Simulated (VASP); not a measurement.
Consider the following.

```
Sb
1.0
   -4.04137     4.04137     2.03742
    4.04137    -4.04137     2.03742
    4.04137     4.04137    -2.03742
Sb
4
Direct
  0.34829   0.15171   0.50000
  0.65171   0.84829   0.50000
  0.15171   0.65171   0.80342
  0.84829   0.34829   0.19658
```

The numbers are results of r2SCAN meta-GGA, VASP's PBE PAW potentials (set 64) (plane waves; VASP 6.6.1), not measurements. Run with 400 eV cut-off, 9×9×9 Γ-centred mesh, tetrahedra with Blöchl corrections, potentials Sb.

Unless said otherwise, spin-orbit coupling is left out, though it shifts the bands of the heavy elements here.

Question: Tabulate the total density of states (states/eV per cell) against energy (eV; zero at the valence-band maximum or, without a gap, the Fermi level).

Answer: 
(E (eV), DOS (states/eV)): (-9.96, 1.92); (-9.66, 1.95); (-9.27, 1.78); (-8.97, 1.67); (-8.57, 2.02); (-8.27, 1.97); (-7.87, 0.90); (-7.57, 0.92); (-7.17, 0.49); (-6.88, 0.35); (-6.48, 0.25); (-6.18, 0.18); (-5.78, 0.08); (-5.48, 0.23); (-5.18, 1.00); (-4.78, 1.37); (-4.48, 1.79); (-4.08, 2.35); (-3.79, 2.42); (-3.39, 2.49); (-3.09, 3.12); (-2.69, 2.05); (-2.39, 2.77); (-1.99, 2.29); (-1.69, 3.24); (-1.29, 1.91); (-1.00, 1.60); (-0.70, 2.37); (-0.30, 2.53); (0.00, 2.64); (0.40, 2.52); (0.70, 2.45); (1.10, 1.80); (1.40, 2.19); (1.79, 2.14); (2.09, 2.95); (2.49, 1.25); (2.79, 2.98); (3.19, 1.47); (3.49, 0.66)
Within 2 eV below the Fermi level the largest weight inside VASP's projection spheres is Sb p.

The structure comes from a computed database's Sb entry (I4/mcm); how it stands against other phases isn't given here. It was relaxed first.
